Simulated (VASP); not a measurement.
Given:

```xyz
4
Lattice="3.4279 0.0000 0.0000 0.0000 3.4279 0.0000 0.0000 0.0000 3.4279" Properties=species:S:1:pos:R:3 pbc="T T T"
Si     0.0000     0.0000     0.0000
Ni     0.0000     1.7140     1.7140
Ni     1.7140     0.0000     1.7140
Ni     1.7140     1.7140     0.0000
```

The numbers are results of PBEsol GGA, VASP's PBE PAW potentials (set 64) (plane waves; VASP 6.6.1), not measurements. Settings: 520 eV cut-off, 9×9×9 Γ-centred mesh, first-order Methfessel-Paxton smearing of 0.10 eV, potentials Si Ni.

Question: The job: Ni$_{3}$Si (L1_2), 4 atoms, PBEsol, static run, 520 eV, 9×9×9 Γ-centred mesh. Roughly how much core time does it take on a busy server core?

Answer: About 20 core-seconds (one run on a shared machine, a rough figure). It had 35 irreducible k-points, 21 bands, up to 1095 plane waves and 15 electronic steps.

The compound is Ni3Si in the L1_2 structure. This cell is one point of a volume scan, at 0.97 of the reference volume.
